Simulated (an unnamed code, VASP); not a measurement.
# Cross-check of Cu (Cu(110)-(2x1) missing row) between VASP and the unnamed code

Aim: how closely do two programs agree when they are given the same cell, functional and k mesh? Of the first pair: The structure shown is the start of the unnamed-code relaxation below; VASP solves that cell, so the two are compared at the walk's first step.

Calculated with the unnamed code; plane waves, with VASP 6.6.1 beside it; LDA.

## 1. The structure

The cell holds 9 atoms: 9 Cu. Its edges and angles: a = 3.610 Å, b = 5.105 Å, c = 22.105 Å, α = 90.0°, β = 90.0°, γ = 90.0°. Vacuum lies along c.

## 2. The unnamed code: relaxation, LDA

The unnamed code runs on its default PAW (the set named soft_2) files.

The two programs are compared at the cell with which this relaxation starts, whose forces are those of its first step.

Contents of input.yaml:

```yaml
crystal:
  lattice:
    - [3.61, 0.0, 0.0]
    - [0.0, 5.1053109602, 0.0]
    - [0.0, 0.0, 22.1053109602]
  atoms:
    - { symbol: Cu, position: [0.0, 0.0, 0.384522978] }
    - { symbol: Cu, position: [0.0, 0.5, 0.384522978] }
    - { symbol: Cu, position: [0.5, 0.25, 0.442261489] }
    - { symbol: Cu, position: [0.5, 0.75, 0.442261489] }
    - { symbol: Cu, position: [0.0, 0.0, 0.5] }
    - { symbol: Cu, position: [0.0, 0.5, 0.5] }
    - { symbol: Cu, position: [0.5, 0.25, 0.557738511] }
    - { symbol: Cu, position: [0.5, 0.75, 0.557738511] }
    - { symbol: Cu, position: [0.0, 0.0, 0.615477022] }
kpoints:
  mp_grid: { grid: [8, 6, 1] }
hamiltonian:
  xc: lda
scf:
  occupations: { method: fermi_dirac, width: 0.1 }
  convergence: { dr2_threshold: 1.0e-08 }
efield:
  axis: 3
  dipole_correction: true
  ramp_position: 0.97
  ramp_width: 0.06
relax:
  f_tol: 0.015
  max_steps: 90
  constraints: [{ sites: [0, 1, 2, 3] }]
output:
  write_potential: true
  write_density: true
  volumetric_format: npy
```

Launch:

```bash
dft run input.yaml --threads 4 --pin off --max-ram 6144MiB --backend cpu --events-out ev --progress --plain --runs-dir out
```

Numbers of over 12 decimals in the logs are rounded to 6 here.

The program printed:

```text
Engine: dft, aarch64-unknown-linux-gnu
Pseudopotentials: kind: paw
Pseudopotential: Cu, paw, valence charge 19, recommended cutoff 420 eV (normal), Cu.paw
Functional definition: SPW92
  exchange = slater_x
  correlation = pw_c
Crystal: 9 atoms, lattice volume = 407.405 Å³
Basis set: ecut = 420 eV, 7957 PW (Γ)
Bands: 103, of which v1, the nominal top of the filled ones, is band 86 counted from 1 (85 counted from 0)
Symmetry: 4 space group operations
Space group: Pmm2 (ITA 25), of the structure as read, at distance tolerance 7.4e-5 Å
k-points: 20 of 48
Non-local potential: Cu, projectors of the file, l = 0: 3, l = 1: 2, l = 2: 3, l = 3: 1
PAW form: soft (Blöchl's): semilocal exchange-correlation on the pseudo side does not see the compensation charge
PAW frozen core: Cu, regenerated for the run's functional, and the local potential with it (the file was generated under x = pbe(κ = 0.804, μ = 0.219515), c = pbe(β = 0.066725))
PAW one-centre angular grid: Cu, 590 points (default); XC on 64 Gauss nodes
Initial density: superposition of atomic densities (neutral atoms: chi_scale 0, normalization atom), corrected by the library's trained network
Initial wavefunctions: pseudopotential atomic-orbital guess
Functional: x = slater, c = lda
SCF iter   1: F=—  HF=-58995.798004 eV  |F-HF|=—  |Δ(HF+E_count)|=         —  Δρ=1.16e-2  dr2=3.35e-1  ethr=1.77e-3  p=0.023 e·Å  D=1.02e-2 V/Å  ΔV_dip=-0.23 eV  dr2_dipole=4.45e-3  V_vac-E_F(+/−)=4.44/4.67 eV  ⟨swp⟩=8.3  Hψ=9102  notcnv=0  defer=63
efield: sawtooth ramp at fractional position 0.9700 (set: `efield.ramp_position`, or a place that a band, a saddle search or an elastic batch's reference lends), width 0.0600; the density the first Hamiltonian is built on has a dipole p = 0.023 e·Å; the dipole correction subtracts the counter field D = 1.02e-2 V/Å, which shifts the + side's vacuum level by -0.23 eV against the − side's; the planar-averaged density in the ramp window peaks in size at 7.9e-6 e/Å³
preconditioner: auto → LDOS  [metal: Δε(μ)=0.029 eV  Ē_g=7.365 eV  σ=0.100 eV  W_gap=0.07  n_scr=96 (ndim 8)  ℏωp=18.3 eV  f_vac=0.667  D(μ)=3.57/eV (n_scr^D=10)  β→1.0]
SCF iter   2: F=—  HF=-58996.258986 eV  |F-HF|=—  |Δ(HF+E_count)|=   4.61e-1  Δρ=3.00e-2  dr2=1.98e0  ethr=1.96e-4  p=0.019 e·Å  D=8.60e-3 V/Å  ΔV_dip=-0.19 eV  dr2_dipole=5.12e-5  V_vac-E_F(+/−)=4.73/4.92 eV  ⟨swp⟩=3.0  Hψ=5184  notcnv=0  defer=154  recentre
SCF iter   3: F=—  HF=-58995.740025 eV  |F-HF|=—  |Δ(HF+E_count)|=   5.19e-1  Δρ=3.41e-3  dr2=2.56e-2  ethr=1.96e-4  p=0.019 e·Å  D=8.46e-3 V/Å  ΔV_dip=-0.19 eV  dr2_dipole=2.45e-4  V_vac-E_F(+/−)=4.55/4.74 eV  ⟨swp⟩=2.6  Hψ=4167  notcnv=0  defer=158
SCF iter   4: F=—  HF=-58995.734536 eV  |F-HF|=—  |Δ(HF+E_count)|=   5.49e-3  Δρ=5.97e-4  dr2=1.39e-3  ethr=1.49e-5  p=0.018 e·Å  D=8.20e-3 V/Å  ΔV_dip=-0.18 eV  dr2_dipole=2.07e-5  V_vac-E_F(+/−)=4.56/4.74 eV  ⟨swp⟩=2.6  Hψ=3253  notcnv=0  defer=158
SCF iter   5: F=—  HF=-58995.734469 eV  |F-HF|=—  |Δ(HF+E_count)|=   6.68e-5  Δρ=4.37e-4  dr2=5.53e-4  ethr=8.10e-7  p=0.019 e·Å  D=8.24e-3 V/Å  ΔV_dip=-0.18 eV  dr2_dipole=1.77e-7  V_vac-E_F(+/−)=4.56/4.75 eV  ⟨swp⟩=2.4  Hψ=3596  notcnv=0  defer=158
SCF iter   6: F=—  HF=-58995.734425 eV  |F-HF|=—  |Δ(HF+E_count)|=   4.41e-5  Δρ=9.53e-5  dr2=4.02e-5  ethr=3.23e-7  p=0.019 e·Å  D=8.24e-3 V/Å  ΔV_dip=-0.18 eV  dr2_dipole=1.14e-6  V_vac-E_F(+/−)=4.56/4.75 eV  ⟨swp⟩=2.0  Hψ=2829  notcnv=0  defer=158
SCF iter   7: F=—  HF=-58995.734453 eV  |F-HF|=—  |Δ(HF+E_count)|=   2.75e-5  Δρ=8.95e-5  dr2=2.22e-5  ethr=2.35e-8  p=0.019 e·Å  D=8.39e-3 V/Å  ΔV_dip=-0.19 eV  dr2_dipole=7.14e-7  V_vac-E_F(+/−)=4.57/4.75 eV  ⟨swp⟩=3.0  Hψ=3857  notcnv=0  defer=158
SCF iter   8: F=—  HF=-58995.734466 eV  |F-HF|=—  |Δ(HF+E_count)|=   1.27e-5  Δρ=2.30e-5  dr2=2.10e-6  ethr=1.30e-8  p=0.019 e·Å  D=8.41e-3 V/Å  ΔV_dip=-0.19 eV  dr2_dipole=1.24e-7  V_vac-E_F(+/−)=4.57/4.75 eV  ⟨swp⟩=2.0  Hψ=2941  notcnv=0  defer=158
SCF iter   9: F=—  HF=-58995.734267 eV  |F-HF|=—  |Δ(HF+E_count)|=   1.99e-4  Δρ=1.40e-5  dr2=6.87e-7  ethr=1.23e-9  p=0.019 e·Å  D=8.45e-3 V/Å  ΔV_dip=-0.19 eV  dr2_dipole=3.41e-8  V_vac-E_F(+/−)=4.57/4.75 eV  ⟨swp⟩=2.0  Hψ=3049  notcnv=0  defer=157
SCF iter  10: F=—  HF=-58995.734267 eV  |F-HF|=—  |Δ(HF+E_count)|=   1.09e-7  Δρ=9.18e-6  dr2=2.15e-7  ethr=4.02e-10  p=0.019 e·Å  D=8.46e-3 V/Å  ΔV_dip=-0.19 eV  dr2_dipole=6.04e-10  V_vac-E_F(+/−)=4.57/4.75 eV  ⟨swp⟩=2.0  Hψ=3182  notcnv=0  defer=157
SCF iter  11: F=—  HF=-58995.734267 eV  |F-HF|=—  |Δ(HF+E_count)|=   2.21e-7  Δρ=2.69e-6  dr2=2.59e-8  ethr=1.26e-10  p=0.019 e·Å  D=8.46e-3 V/Å  ΔV_dip=-0.19 eV  dr2_dipole=3.75e-10  V_vac-E_F(+/−)=4.57/4.75 eV  ⟨swp⟩=2.0  Hψ=2772  notcnv=0  defer=157
[...]
WARN: The output density's exchange-correlation potential varies sharply where the density is thin. Do not read a vacuum level from v_tot or v_xc, or from such a field of the output density. On a cell that repeats whose density bears no net charge and no dipole along the vacuum's axis use v_es (v_loc + v_h of the components); under efield.dipole_correction with no amplitude use v_es + v_field, which holds any externa [...]
SCF converged after 9 iterations
Free energy (F): -58996.038989 eV
Harris-Foulkes:  -58996.038989 eV  (|F-HF|=6.95e-9)
Internal energy: -58995.908880 eV  (E = F + TS)
E sigma→0 (E₀):  -58995.973935 eV
Entropy (-TS):   -0.130110 eV (-14.457 meV/atom)
Fermi energy:    0.784554 eV
Dipole field:    D = 0.002277 V/Å  (p = 0.005127 e·Å, saw-weighted, corrected)
Work function:   Φ+ = 4.7244 eV   Φ− = 4.7747 eV
Levels:          The Fermi level and band energies are counted from a zero that moves with the ramp; work functions are not
--- Per-component energies (eV) ---
  E_band       = -5898.471276
  E_kinetic    = 2703.513570
  E_local      = -335818.475240  (includes V_loc(G=0)·N_el)
  E_nonlocal   = 3566.541684
  E_hartree    = 164389.761195
  E_xc         = -793.625208
  E_vxc        = -1029.177564  (∫ρ·V_xc dr)
  E_paw        = -14356.634603  (= ΣΔE_a)
  E_vpaw       = -4100.539994  (= ΣTr[D̂ρ^β])
  E_aug_tail   = 0.001865  (compensation charges beyond the density's cutoff)
  E_efield     = 0.000006  (sawtooth field / dipole correction)
  E_vefield    = 0.146313  (∫n·V_field dr)
  E_ewald      = 121308.960911
  E_core_change = 4.046941  (= ΣΔE_core)
  E_smearing   = -0.130110  (= −TS)
  E_closure    = -0.000000  (closes the sum)
  Σ components = -58996.038989   (vs F -58996.038989, Δ=0.00e0)
--- Forces (eV/Å), atoms counted from 1 ---
  atom   1  Cu     0.00000000     0.00000000     0.64461008
  atom   2  Cu     0.00000000     0.00000000     0.87929566
  atom   3  Cu     0.00000000     0.16839939    -0.76366899
  atom   4  Cu     0.00000000    -0.16839939    -0.76366899
  atom   5  Cu     0.00000000     0.00000000     0.00005102
  atom   6  Cu     0.00000000     0.00000000    -0.00019811
  atom   7  Cu     0.00000000    -0.00147080     0.00212525
  atom   8  Cu     0.00000000     0.00147080     0.00212525
  atom   9  Cu     0.00000000     0.00000000    -0.00097441
  max |Σ_I F_I| component: 3.03e-4 eV/Å
--- Band table (eV; the first three rows and the last of 20) ---
  k-point 0: bands = [... 82 lower, -0.4548, -0.1278, 0.7715, 0.7855, 1.8443, 2.0603, 2.1677, 3.4974, ... 13 higher]
  k-point 1: bands = [... 82 lower, -0.4834, -0.3097, -0.0708, 0.4595, 2.1136, 2.4951, 2.8182, 3.8218, ... 13 higher]
  k-point 2: bands = [... 82 lower, -0.6903, -0.6677, -0.5006, 0.2885, 1.6703, 2.7364, 4.3329, 4.6805, ... 13 higher]
  k-point 19: bands = [... 82 lower, -0.3089, -0.2349, -0.2027, 0.8604, 1.1111, 1.3739, 1.7511, 3.2778, ... 13 higher]
--- Relaxed structure (5 steps of the walk, 5 accepted, 0 SCFs on fresh bases) ---
  F+E_penalty+E_count = -58996.03898940 eV   max|allowed force component| = 2.125e-3 eV/Å
  atoms:
    - { symbol: Cu, position: [0.0, 0.0, 0.384522978] }
    - { symbol: Cu, position: [0.0, 0.5, 0.384522978] }
    - { symbol: Cu, position: [0.5, 0.25, 0.442261] }
    - { symbol: Cu, position: [0.5, 0.75, 0.442261] }
    - { symbol: Cu, position: [0.0, 0.0, 0.493673] }
    - { symbol: Cu, position: [0.0, 0.5, 0.499532] }
    - { symbol: Cu, position: [0.5, 0.247986, 0.551203] }
    - { symbol: Cu, position: [0.5, 0.752014, 0.551203] }
    - { symbol: Cu, position: [0.0, 0.0, 0.597854] }
```

It took 2.3 min on 4 threads of Arm Neoverse V1, shared host; peak memory 1.3 GiB.

## 3. VASP: single point, LDA, start cell, pair 1

The same cell, functional (in two slightly different forms), mesh and smearing now go to VASP, with its own data sets.

Lines of VASP's logs that name or quote its potential files are left out.

Contents of INCAR:

```
SYSTEM = Cu
PREC = Accurate
ENCUT = 520
EDIFF = 1E-06
NELM = 120
ISMEAR = -1
SIGMA = 0.1
LREAL = .FALSE.
ALGO = Normal
GGA = PW92
NBANDS = 61
LASPH = .TRUE.
LORBIT = 11
LWAVE = .FALSE.
LCHARG = .FALSE.
ISIF = 2
LDIPOL = .TRUE.
IDIPOL = 3
DIPOL = 0.5 0.5 0.487
LVHAR = .TRUE.
GGA_COMPAT = .FALSE.
NELMDL = -8
KPAR = 2
```

Contents of POSCAR:

```
Cu
1.0
    3.6100000000      0.0000000000      0.0000000000
    0.0000000000      5.1053109602      0.0000000000
    0.0000000000      0.0000000000     22.1053109602
Cu
9
Direct
    0.0000000000      0.0000000000      0.3845229780
    0.0000000000      0.5000000000      0.3845229780
    0.5000000000      0.2500000470      0.4422615008
    0.5000000000      0.7499999530      0.4422615008
    0.0000000000      0.0000000000      0.4999999783
    0.0000000000      0.5000000000      0.4999999783
    0.5000000000      0.2500000470      0.5577385010
    0.5000000000      0.7499999530      0.5577385010
    0.0000000000      0.0000000000      0.6154770238
```

Contents of KPOINTS:

```
Automatic mesh
0
Gamma
8 6 1
0 0 0
```

The projector-augmented-wave data sets are Cu (LDA family, release 64).

Launch:

```bash
mpirun -np 2 vasp_std
```

The program printed:

```text
[banner, memory and clock lines left out]
running    2 mpi-ranks, on    1 nodes
 distrk:  each k-point on    1 cores,    2 groups
 distr:  one band on    1 cores,    1 groups

 POSCAR found type information on POSCAR Cu
 POSCAR found :  1 types and       9 ions
|                                                                             |
|               ----> ADVICE to this user running VASP <----                  |
|                                                                             |
|     You enforced a specific xc type in the INCAR file but a different       |
|     [... a line on the potential file left out ...]
|     I HOPE YOU KNOW WHAT YOU ARE DOING!                                     |
|                                                                             |

 LDA part: xc-table for (Slater(with rela. corr.)+PW92), standard interpolation
 POSCAR, INCAR and KPOINTS ok, starting setup
 FFT: planning ... GRIDC
 FFT: planning ... GRID_SOFT
 FFT: planning ... GRID
 WAVECAR not read
 entering main loop
       N       E                     dE             d eps       ncg     rms          rms(c)
DAV:   1     0.854378558005E+03    0.85438E+03   -0.40331E+04  2440   0.179E+03
DAV:   2     0.399682463268E+02   -0.81441E+03   -0.78590E+03  2440   0.391E+02
DAV:   3    -0.401883557262E+02   -0.80157E+02   -0.74908E+02  2614   0.184E+02
DAV:   4    -0.438090956817E+02   -0.36207E+01   -0.35617E+01  2734   0.506E+01
DAV:   5    -0.439155552973E+02   -0.10646E+00   -0.10630E+00  2985   0.672E+00
DAV:   6    -0.439206662512E+02   -0.51110E-02   -0.51103E-02  3414   0.115E+00
DAV:   7    -0.439208276492E+02   -0.16140E-03   -0.16139E-03  3321   0.184E-01
DAV:   8    -0.439208319819E+02   -0.43327E-05   -0.43325E-05  2987   0.233E-02    0.214E+01
DAV:   9    -0.403169099057E+02    0.36039E+01   -0.87896E+01  2716   0.133E+02    0.123E+01
DAV:  10    -0.367907065067E+02    0.35262E+01   -0.18595E+01  2875   0.851E+01    0.356E+00
DAV:  11    -0.367540907380E+02    0.36616E-01   -0.29493E+00  2983   0.400E+01    0.996E-01
DAV:  12    -0.367812725244E+02   -0.27182E-01   -0.10911E+00  3092   0.163E+01    0.191E+00
DAV:  13    -0.367627605496E+02    0.18512E-01   -0.27516E-01  2751   0.130E+01    0.144E+00
DAV:  14    -0.367320966518E+02    0.30664E-01   -0.22920E-01  3016   0.642E+00    0.345E-01
[...]
DAV:  24    -0.367303808711E+02   -0.82771E-04   -0.13606E-05  2855   0.760E-02    0.760E-03
DAV:  25    -0.367304255435E+02   -0.44672E-04   -0.59407E-06  2606   0.627E-02    0.321E-03
DAV:  26    -0.367304679348E+02   -0.42391E-04   -0.58982E-06  2444   0.299E-02    0.445E-03
DAV:  27    -0.367304796624E+02   -0.11728E-04   -0.26702E-06  1730   0.256E-02    0.937E-04
DAV:  28    -0.367304825820E+02   -0.29196E-05   -0.60327E-07  1594   0.737E-03    0.823E-04
DAV:  29    -0.367304837417E+02   -0.11597E-05   -0.16437E-07  1601   0.609E-03    0.606E-04
DAV:  30    -0.367304849926E+02   -0.12509E-05   -0.12376E-07  1555   0.492E-03    0.271E-04
DAV:  31    -0.367304857044E+02   -0.71181E-06   -0.68020E-08  1578   0.367E-03
   1 F= -.36730486E+02 E0= -.36672492E+02  d E =-.115987E+00
```

OUTCAR, selected parts (step 3):

```text
ion  position               nearest neighbor table
   1  0.000  0.000  0.385-   5 2.55   2 2.55   2 2.55   3 2.55   4 2.55   3 2.55   4 2.55
   2  0.000  0.500  0.385-   6 2.55   1 2.55   1 2.55   3 2.55   4 2.55   3 2.55   4 2.55
   3  0.500  0.250  0.442-   6 2.55   6 2.55   7 2.55   4 2.55   5 2.55   5 2.55   2 2.55   2 2.55
                             1 2.55   1 2.55   4 2.55
   4  0.500  0.750  0.442-   6 2.55   6 2.55   8 2.55   3 2.55   5 2.55   5 2.55   2 2.55   2 2.55
                             1 2.55   1 2.55   3 2.55
   5  0.000  0.000  0.500-   1 2.55   3 2.55   4 2.55   3 2.55   4 2.55   6 2.55   6 2.55   8 2.55
                             7 2.55   7 2.55   8 2.55   9 2.55
   6  0.000  0.500  0.500-   3 2.55   4 2.55   3 2.55   4 2.55   2 2.55   5 2.55   5 2.55   8 2.55
                             7 2.55   7 2.55   8 2.55
   7  0.500  0.250  0.558-   3 2.55   8 2.55   6 2.55   6 2.55   5 2.55   5 2.55   9 2.55   9 2.55
                             8 2.55
   8  0.500  0.750  0.558-   4 2.55   7 2.55   6 2.55   6 2.55   5 2.55   5 2.55   9 2.55   9 2.55
                             7 2.55
   9  0.000  0.000  0.615-   7 2.55   8 2.55   7 2.55   8 2.55   5 2.55

  LATTYP: Found a simple orthorhombic cell.
 ALAT       =     3.6100000000
 B/A-ratio  =     1.4142135624
 C/A-ratio  =     6.1233548366

 Subroutine GETGRP returns: Found  4 space group operations
 (whereof  4 operations were pure point group operations)

The static configuration has the point symmetry C_2v.

 Found     20 irreducible k-points:

   k-points           NKPTS =     20   k-points in BZ     NKDIM =     20   number of bands    NBANDS=     61

   dimension x,y,z NGX =    28 NGY =   40 NGZ =  168
   dimension x,y,z NGXF=    56 NGYF=   80 NGZF=  336

   ENCUT  =  520.0 eV  38.22 Ry    6.18 a.u.   6.71  9.49 41.10*2*pi/ulx,y,z

   NELECT =      99.0000    total number of electrons

 k-points in reciprocal lattice and weights: Automatic mesh
   0.00000000  0.00000000  0.00000000       0.021
   0.12500000  0.00000000  0.00000000       0.042
   0.25000000  0.00000000  0.00000000       0.042
   0.37500000  0.00000000  0.00000000       0.042
   0.50000000  0.00000000  0.00000000       0.021
   0.00000000  0.16666667  0.00000000       0.042
   0.12500000  0.16666667  0.00000000       0.083
   0.25000000  0.16666667  0.00000000       0.083
   0.37500000  0.16666667  0.00000000       0.083
[...]
0.37500000  0.50000000  0.00000000       0.042
   0.50000000  0.50000000  0.00000000       0.021

 dipolmoment           0.000000      0.000000     -0.018877 electrons x Angstroem

 average (electrostatic) potential at core
       1 -72.9469       2 -72.9598       3 -73.4045       4 -73.4045       5 -73.4099
       6 -73.3877       7 -73.1874       8 -73.1874       9 -72.6781

 E-fermi :  -1.4810

 k-point     1 :       0.0000    0.0000    0.0000
  band No.  band energies     occupation
    ...
     46      -2.9673      2.00000
     47      -2.8173      2.00000
     48      -2.5814      1.99997
     49      -1.4574      0.88251
     50      -1.4166      0.68865
     51      -0.6372      0.00043
     52      -0.2524      0.00001
     53      -0.1957      0.00001
     54       1.4898      0.00000
     55       1.6016      0.00000
    ...

 k-point     2 :       0.1250    0.0000    0.0000
  band No.  band energies     occupation
    ...
     45      -2.9702      2.00000
     46      -2.9547      2.00000
     47      -2.8988      2.00000
     48      -2.5387      1.99995
     49      -1.3961      0.59937
     50      -1.3571      0.44912
     51      -0.4790      0.00009
     52      -0.0075      0.00000
     53       0.0599      0.00000
     54       0.3514      0.00000
    ...

 k-point     3 :       0.2500    0.0000    0.0000
  band No.  band energies     occupation
    ...
     45      -3.0033      2.00000
     46      -2.9329      2.00000
     47      -2.9103      2.00000
     48      -2.3921      1.99978
     49      -1.4443      0.81865
     50      -1.2386      0.16269
     51      -1.1733      0.08819
     52      -0.0687      0.00000
     53       0.6159      0.00000
     54       0.6924      0.00000
    ...

  Total      -12.7519511    -11.5911441     -7.7421153      0.0000000      0.0000000      0.0000000
  in kB      -50.1488747    -45.5838348    -30.4469776      0.0000000      0.0000000      0.0000000
  external PRESSURE =     -42.0598957 kB  Pullay stress =       0.0000000 kB

  energy-cutoff  :      520.00
  volume of cell :      407.40
      direct lattice vectors                 reciprocal lattice vectors
     3.610000000  0.000000000  0.000000000     0.277008310  0.000000000  0.000000000
     0.000000000  5.105310960  0.000000000     0.000000000  0.195874455  0.000000000
     0.000000000  0.000000000 22.105310960     0.000000000  0.000000000  0.045237997

 POSITION                                       TOTAL-FORCE (eV/Angst)
 -----------------------------------------------------------------------------------
      0.00000      0.00000      8.50000         0.000000      0.000000      0.921403
      0.00000      2.55266      8.50000         0.000000      0.000000      0.877212
      1.80500      1.27633      9.77633         0.000000      0.009204     -0.268834
      1.80500      3.82898      9.77633         0.000000     -0.009204     -0.268834
      0.00000      0.00000     11.05266         0.000000      0.000000      0.265570
      0.00000      2.55266     11.05266         0.000000      0.000000      0.155362
      1.80500      1.27633     12.32898         0.000000     -0.264187     -0.201405
      1.80500      3.82898     12.32898         0.000000      0.264187     -0.201405
      0.00000      0.00000     13.60531         0.000000      0.000000     -1.279069
 -----------------------------------------------------------------------------------
    total drift:                                0.000000     -0.000000     -0.001689

  FREE ENERGIE OF THE ION-ELECTRON SYSTEM (eV)
  ---------------------------------------------------
  free  energy   TOTEN  =       -36.7304857044 eV

  energy  without entropy=      -36.6144990888  energy(sigma->0) =      -36.67249240

 vacuum level on the upper side and lower side of the slab         3.063         3.248

 total charge
# of ion       s       p       d       tot
------------------------------------------
    1        0.444   0.226   9.222   9.891
    2        0.443   0.222   9.226   9.891
    3        0.447   0.358   9.178   9.982
    4        0.447   0.358   9.178   9.982
    5        0.449   0.370   9.189  10.009
    6        0.446   0.354   9.184   9.984
    7        0.444   0.297   9.193   9.935
    8        0.444   0.297   9.193   9.935
    9        0.438   0.151   9.260   9.849
--------------------------------------------------
tot          4.002   2.633  82.823  89.459

[... 3 further parts left out ...]
```

This run has no spin polarisation. Its electron count is odd, so without a moment it is a metal by construction.

(Continued in part 2 of 2.)

[Lines on the potential files, build, host, timing and source positions are cut from VASP's logs without a mark.]

[Logs are printed without paths, hosts, clocks, repeated set-up lines and the standing remarks that a program may print on its own settings, such as how far it seeks lower states.]

[Hosts, paths, dates, database ids (printed as entryN), source tags and the programs' standing remarks are cut or masked in the printed files.]

[VASP runs that did not converge can be left out without a line of their own.]
